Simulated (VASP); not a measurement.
Computed with PBE GGA with spin-orbit coupling, VASP's PBE PAW potentials (set 64) (plane waves; VASP).

The cell is an ordered 8-atom model of the zinc-blende GaP–InP alloy with a quarter of the Ga replaced by In. The X points of the primitive zinc-blende zone fold onto Γ in it, so band edges that both lie at Γ don't by themselves show a direct gap.

The input files of a VASP run:

**POSCAR**
```
Ga3InP4
1
    5.6166650013     0.0000000000     0.0000000000
    0.0000000000     5.6166650013     0.0000000000
    0.0000000000     0.0000000000     5.6166650013
In P Ga
1 4 3
Direct
  1.0000000000   0.0000000000   1.0000000000
  0.2599215239   0.2599215239   0.2599215239
  0.7400784761   0.7400784761   0.2599215239
  0.7400784761   0.2599215239   0.7400784761
  0.2599215239   0.7400784761   0.7400784761
  0.5000000000   0.5000000000   1.0000000000
  0.5000000000   0.0000000000   0.5000000000
  1.0000000000   0.5000000000   0.5000000000
```

### KPOINTS
```
Automatic mesh
0
Gamma
4 4 4
0 0 0
```

**INCAR**
```
! general
SYSTEM     = Ga3InP4
PREC       = Accurate
ENCUT      = 400   ! plane-wave cut-off (eV)
LREAL      = .FALSE.   ! projection in real space or not
LASPH      = .TRUE.   ! aspherical one-centre terms

! electronic loop
EDIFF      = 1E-6   ! SCF stop (eV)
NELM       = 100
ALGO       = Normal
LMAXMIX    = 4

! smearing
ISMEAR     = 0   ! Gaussian
SIGMA      = 0.05

! functional
GGA        = PE
GGA_COMPAT = .FALSE.

! spin
MAGMOM     = 24*0
LSORBIT    = .TRUE.

! output
LWAVE      = .TRUE.
LCHARG     = .FALSE.
```

POTCAR, in this order: In_d P Ga_d (PBE.64 set). Program: vasp_ncl.

What VASP printed:

**OUTCAR**
```
 ion  position               nearest neighbor table
   1  0.000  0.000  0.000-   2 2.53   3 2.53   4 2.53   5 2.53
   2  0.260  0.260  0.260-   6 2.40   7 2.40   8 2.40   1 2.53
   3  0.740  0.740  0.260-   6 2.40   7 2.40   8 2.40   1 2.53
   4  0.740  0.260  0.740-   6 2.40   7 2.40   8 2.40   1 2.53
   5  0.260  0.740  0.740-   6 2.40   7 2.40   8 2.40   1 2.53
   6  0.500  0.500  0.000-   2 2.40   3 2.40   4 2.40   5 2.40
   7  0.500  0.000  0.500-   2 2.40   3 2.40   4 2.40   5 2.40
   8  0.000  0.500  0.500-   2 2.40   3 2.40   4 2.40   5 2.40
  LATTYP: Found a simple cubic cell.
 ALAT       =     5.6166650013
 Subroutine PRICEL returns:
 Original cell was already a primitive cell.
 Subroutine GETGRP returns: Found 24 space group operations
The static configuration has the point symmetry T_d .
The dynamic configuration has the point symmetry T_d .
The overall configuration has the point symmetry T_d .
 Subroutine INISYM returns: Found 24 space group operations
 Subroutine IBZKPT returns following result:
 Found     11 irreducible k-points:

 Following reciprocal coordinates:
            Coordinates               Weight
  0.000000  0.000000  0.000000      1.000000
  0.250000  0.000000  0.000000      6.000000
  0.500000  0.000000  0.000000      3.000000
  0.250000  0.250000  0.000000     12.000000
  0.500000  0.250000  0.000000     12.000000
  0.500000  0.500000  0.000000      3.000000
  0.250000  0.250000  0.250000      4.000000
 -0.250000 -0.250000 -0.250000      4.000000
  0.500000  0.250000  0.250000     12.000000
  0.500000  0.500000  0.250000      6.000000
  0.500000  0.500000  0.500000      1.000000
   k-points           NKPTS =     11   k-points in BZ     NKDIM =     11   number of bands    NBANDS=     86
   number of dos      NEDOS =    301   number of ions     NIONS =      8
   total plane-waves  NPLWV =  64000
   dimension x,y,z NGX =    40 NGY =   40 NGZ =   40
   dimension x,y,z NGXF=    80 NGYF=   80 NGZF=   80
   ions per type =               1   4   3
   PREC   = accura    normal or accurate (medium, high low for compatibility)
   ISTART =      0    job   : 0-new  1-cont  2-samecut
   ICHARG =      2    charge: 1-file 2-atom 10-const
   ISPIN  =      1    spin polarized calculation?
   LNONCOLLINEAR =      T non collinear calculations
   LSORBIT =      T    spin-orbit coupling
   INIWAV =      1    electr: 0-lowe 1-rand  2-diag
   ENCUT  =  400.0 eV  29.40 Ry    5.42 a.u.   9.16  9.16  9.16*2*pi/ulx,y,z
   NELM   =    100;   NELMIN=  2; NELMDL= -5     # of ELM steps
   EDIFF  = 0.1E-05   stopping-criterion for ELM
   LREAL  =      F    real-space projection
   NLSPLINE    = F    spline interpolate recip. space projectors
   LMAXMIX     =    4 max onsite mixed and CHGCAR
   VOSKOWN=      0    Vosko Wilk Nusair interpolation
   EDIFFG = 0.1E-04   stopping-criterion for IOM
   NSW    =      0    number of steps for IOM
   NBLOCK =      1;   KBLOCK =      1    inner block; outer block
   IBRION =     -1    ionic relax: 0-MD 1-quasi-New 2-CG
   NFREE  =      0    steps in history (QN), initial steepest desc. (CG)
   ISIF   =      2    stress and relaxation
   ISYM   =      2    0-nonsym 1-usesym 2-fastsym
   TEIN   =    0.0    initial temperature
   TEBEG  =    0.0;   TEEND  =   0.0 temperature during run
   SMASS  =  -3.00    Nose mass-parameter (am)
   PSTRESS=    0.0 pullay stress
   NELECT =      72.0000    total number of electrons
   EFERMI =   0.00;   METHOD = LEGACY
   ISMEAR =     0;   SIGMA  =   0.05  broadening in eV -4-tet -1-fermi 0-gaus
   IALGO  =     38    algorithm
   LDIAG  =      T    sub-space diagonalisation (order eigenvalues)
   IMIX   =      4    mixing-type and parameters
     AMIX     =   0.40;   BMIX     =  1.00
     AMIX_MAG =   1.60;   BMIX_MAG =  1.00
     AMIN     =   0.10
   GGA     = PE    functional components
...
```

**OSZICAR**
```
       N       E                     dE             d eps       ncg     rms          rms(c)
DAV:   1     0.724143026850E+03    0.72414E+03   -0.26411E+04  1984   0.197E+03
DAV:   2     0.110155461860E+03   -0.61399E+03   -0.59498E+03  2012   0.582E+02
DAV:   3    -0.238758334015E+02   -0.13403E+03   -0.12635E+03  2218   0.214E+02
DAV:   4    -0.361003134902E+02   -0.12224E+02   -0.12002E+02  2370   0.626E+01
DAV:   5    -0.368293366451E+02   -0.72902E+00   -0.72356E+00  2872   0.158E+01    0.934E+00
DAV:   6    -0.357354372507E+02    0.10939E+01   -0.24644E+00  2724   0.161E+01    0.543E+00
DAV:   7    -0.356584933490E+02    0.76944E-01   -0.11474E+00  2824   0.545E+00    0.233E+00
DAV:   8    -0.356559430344E+02    0.25503E-02   -0.13931E-01  2420   0.355E+00    0.117E+00
DAV:   9    -0.356589438178E+02   -0.30008E-02   -0.14483E-02  2696   0.827E-01    0.428E-01
DAV:  10    -0.356589922326E+02   -0.48415E-04   -0.39173E-03  2708   0.729E-01    0.256E-01
DAV:  11    -0.356595801843E+02   -0.58795E-03   -0.14937E-03  2148   0.252E-01    0.441E-02
DAV:  12    -0.356596035643E+02   -0.23380E-04   -0.12908E-04  3212   0.703E-02    0.205E-02
DAV:  13    -0.356596063359E+02   -0.27716E-05   -0.55278E-06  2018   0.141E-02    0.125E-02
DAV:  14    -0.356596100709E+02   -0.37350E-05   -0.63670E-06  1628   0.110E-02    0.607E-03
DAV:  15    -0.356596104493E+02   -0.37846E-06   -0.52142E-07  1360   0.706E-03
   1 F= -.35659610E+02 E0= -.35659610E+02  d E =-.655989E-16  mag=     0.0000    -0.0000    -0.0000
```

File OUTCAR:
```
------------------------ aborting loop because EDIFF is reached ----------------------------------------
  FORCE on cell =-STRESS in cart. coord.  units (eV):
  Direction    XX          YY          ZZ          XY          YZ          ZX
  --------------------------------------------------------------------------------------
  Total       -0.0382198     -0.0382198     -0.0382198      0.0000000     -0.0000000     -0.0000000
  in kB       -0.3455914     -0.3455914     -0.3455914      0.0000000     -0.0000000     -0.0000000
  external PRESSURE =      -0.3455914 kB  Pullay stress =       0.0000000 kB
  volume of cell :      177.19
      direct lattice vectors                 reciprocal lattice vectors
     5.616665001  0.000000000  0.000000000     0.178041596  0.000000000  0.000000000
     0.000000000  5.616665001  0.000000000     0.000000000  0.178041596  0.000000000
     0.000000000  0.000000000  5.616665001     0.000000000  0.000000000  0.178041596
 POSITION                                       TOTAL-FORCE (eV/Angst)
 -----------------------------------------------------------------------------------
      0.00000      0.00000      0.00000         0.000000      0.000000      0.000000
      1.45989      1.45989      1.45989         0.003503      0.003503      0.003503
      4.15677      4.15677      1.45989        -0.003503     -0.003503      0.003503
      4.15677      1.45989      4.15677        -0.003503      0.003503     -0.003503
      1.45989      4.15677      4.15677         0.003503     -0.003503     -0.003503
      2.80833      2.80833      0.00000         0.000000      0.000000     -0.000000
      2.80833      0.00000      2.80833         0.000000      0.000000      0.000000
      0.00000      2.80833      2.80833         0.000000      0.000000      0.000000
 -----------------------------------------------------------------------------------
    total drift:                                0.000000      0.000000      0.000000
  FREE ENERGIE OF THE ION-ELECTRON SYSTEM (eV)
  ---------------------------------------------------
  free  energy   TOTEN  =       -35.6596104493 eV

  energy  without entropy=      -35.6596104493  energy(sigma->0) =      -35.65961045

 Ion:    1  E_soc:     -0.0729216

 Ion:    2  E_soc:     -0.0009537

 Ion:    3  E_soc:     -0.0009537

 Ion:    4  E_soc:     -0.0009537

 Ion:    5  E_soc:     -0.0009537

 Ion:    6  E_soc:     -0.0112989

 Ion:    7  E_soc:     -0.0112989

 Ion:    8  E_soc:     -0.0112989
```
(Selected blocks of OUTCAR.)

File OUTCAR:
```
 val. band max:        4.5297321024   @ k =   0.0000   0.0000   0.0000

 cond. band min:       5.5530606017   @ k =   0.0000   0.0000   0.0000


 Fermi energy:         4.8046372393

 k-point     1 :       0.0000    0.0000    0.0000
  band No.  band energies     occupation
      1     -10.3158      1.00000
      2     -10.3158      1.00000
      3     -10.2973      1.00000
      4     -10.2973      1.00000
      5     -10.2973      1.00000
      6     -10.2973      1.00000
      7     -10.2764      1.00000
      8     -10.2764      1.00000
      9     -10.2764      1.00000
     10     -10.2764      1.00000
     11     -10.2538      1.00000
     12     -10.2538      1.00000
     13     -10.0487      1.00000
     14     -10.0487      1.00000
     15     -10.0487      1.00000
     16     -10.0487      1.00000
     17      -9.8629      1.00000
     18      -9.8629      1.00000
     19      -9.8462      1.00000
     20      -9.8462      1.00000
     21      -9.8462      1.00000
     22      -9.8462      1.00000
     23      -9.8096      1.00000
     24      -9.8096      1.00000
     25      -9.8048      1.00000
     26      -9.8048      1.00000
     27      -9.8048      1.00000
     28      -9.8048      1.00000
     29      -9.7950      1.00000
     30      -9.7950      1.00000
     31      -9.7815      1.00000
     32      -9.7815      1.00000
     33      -9.7815      1.00000
     34      -9.7815      1.00000
     35      -9.2461      1.00000
     36      -9.2461      1.00000
     37      -9.1524      1.00000
     38      -9.1524      1.00000
     39      -9.1524      1.00000
     40      -9.1524      1.00000
     41      -7.5079      1.00000
     42      -7.5079      1.00000
     43      -4.8366      1.00000
     44      -4.8366      1.00000
     45      -4.8366      1.00000
     46      -4.8366      1.00000
     47      -4.8346      1.00000
     48      -4.8346      1.00000
     49      -2.0885      1.00000
     50      -2.0885      1.00000
     51      -2.0885      1.00000
...
```
